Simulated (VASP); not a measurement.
These are PBE GGA, VASP's PBE PAW potentials (set 64) (plane waves; VASP) values and carry that method's errors.

The input files of a VASP run:

### POSCAR
```
Ga31ZnP32
1.0
 11.0671092084   0.0000000000   0.0000000000
  0.0000000000  11.0671092084   0.0000000000
  0.0000000000   0.0000000000  11.0671092084
Ga P Zn
31 32 1
Cartesian
  5.5335546042   0.0000000000   0.0000000000
  8.3003319063   2.7667773021   0.0000000000
  8.3003319063   0.0000000000   2.7667773021
  0.0000000000   0.0000000000   0.0000000000
  2.7667773021   2.7667773021   0.0000000000
  5.5335546042   5.5335546042   0.0000000000
  8.3003319063   8.3003319063   0.0000000000
  2.7667773021   0.0000000000   2.7667773021
  5.5335546042   2.7667773021   2.7667773021
  8.3003319063   5.5335546042   2.7667773021
  5.5335546042   0.0000000000   5.5335546042
  8.3003319063   2.7667773021   5.5335546042
  8.3003319063   0.0000000000   8.3003319063
  0.0000000000   5.5335546042   0.0000000000
  2.7667773021   8.3003319063   0.0000000000
  0.0000000000   2.7667773021   2.7667773021
  2.7667773021   5.5335546042   2.7667773021
  5.5335546042   8.3003319063   2.7667773021
  0.0000000000   0.0000000000   5.5335546042
  2.7667773021   2.7667773021   5.5335546042
  8.3003319063   8.3003319063   5.5335546042
  2.7667773021   0.0000000000   8.3003319063
  5.5335546042   2.7667773021   8.3003319063
  8.3003319063   5.5335546042   8.3003319063
  0.0000000000   8.3003319063   2.7667773021
  0.0000000000   5.5335546042   5.5335546042
  2.7667773021   8.3003319063   5.5335546042
  0.0000000000   2.7667773021   8.3003319063
  2.7667773021   5.5335546042   8.3003319063
  5.5335546042   8.3003319063   8.3003319063
  0.0000000000   8.3003319063   8.3003319063
  6.9169432552   1.3833886510   1.3833886510
  9.6837205574   4.1501659532   1.3833886510
  9.6837205574   1.3833886510   4.1501659532
  1.3833886510   1.3833886510   1.3833886510
  4.1501659532   4.1501659532   1.3833886510
  6.9169432552   6.9169432552   1.3833886510
  9.6837205574   9.6837205574   1.3833886510
  4.1501659532   1.3833886510   4.1501659532
  6.9216799780   4.1976106503   4.1905055662
  9.6837205574   6.9169432552   4.1501659532
  6.9169432552   1.3833886510   6.9169432552
  9.6837205574   4.1501659532   6.9169432552
  9.6837205574   1.3833886510   9.6837205574
  1.3833886510   6.9169432552   1.3833886510
  4.1501659532   9.6837205574   1.3833886510
  1.3833886510   4.1501659532   4.1501659532
  4.1609010491   6.9363217635   4.1542607836
  6.9169432552   9.6837205574   4.1501659532
  1.3833886510   1.3833886510   6.9169432552
  4.1624947128   4.1977213214   6.9337541941
  6.8927837558   6.8753641260   6.9345952944
  9.6837205574   9.6837205574   6.9169432552
  4.1501659532   1.3833886510   9.6837205574
  6.9169432552   4.1501659532   9.6837205574
  9.6837205574   6.9169432552   9.6837205574
  1.3833886510   9.6837205574   4.1501659532
  1.3833886510   6.9169432552   6.9169432552
  4.1501659532   9.6837205574   6.9169432552
  1.3833886510   4.1501659532   9.6837205574
  4.1501659532   6.9169432552   9.6837205574
  6.9169432552   9.6837205574   9.6837205574
  1.3833886510   9.6837205574   9.6837205574
  5.5281649220   5.5055769521   5.5727100366
```

**INCAR**
```
SYSTEM=Ga31ZnP32
PREC=Normal; ENCUT=400; LREAL=Auto
LASPH=.TRUE.; ISYM=0; NELECT=264.0
EDIFF=1E-5; NELM=100; NELMIN=4
ALGO=Fast; LMAXMIX=4
ISMEAR=0; SIGMA=0.05
GGA=PE
IBRION=2; NSW=60; ISIF=2
EDIFFG=-0.03
LWAVE=.TRUE.; LCHARG=.FALSE.
```

File KPOINTS:
```
Regular mesh
0
gamma
1 1 1
0 0 0
```

POTCAR, in this order: Ga P Zn (PBE.64 set). Program: vasp_gam.

The cell is charged, with a uniform compensating background. The supercell is sampled at Γ alone, which is coarse: total energies, pressure and levels can be off, energies of defects by several tenths of an eV.

Question: What does the run give for the energy per atom (σ→0)?

Answer: 
- energy per atom (σ→0): -4.485 eV/atom

### OSZICAR
```
...
   8 F= -.28709778E+03 E0= -.28705936E+03  d E =-.321717E-02
       N       E                     dE             d eps       ncg     rms          rms(c)
DAV:   1    -0.287098560126E+03   -0.77636E-03   -0.11707E-01   356   0.647E-01    0.178E-01
RMM:   2    -0.287098957642E+03   -0.39752E-03   -0.55761E-03   330   0.166E-01    0.486E-02
RMM:   3    -0.287099057420E+03   -0.99778E-04   -0.11703E-03   352   0.739E-02    0.426E-02
RMM:   4    -0.287099053281E+03    0.41398E-05   -0.13155E-04   336   0.297E-02    0.252E-02
RMM:   5    -0.287099054015E+03   -0.73446E-06   -0.69647E-05   317   0.176E-02
   9 F= -.28709905E+03 E0= -.28706052E+03  d E =-.127087E-02
```

The cell is a supercell with a defect, built from GaP (zinc blende): Zn_Ga, charge +1. The run is not spin-polarised, so no state with unpaired spins was tried.
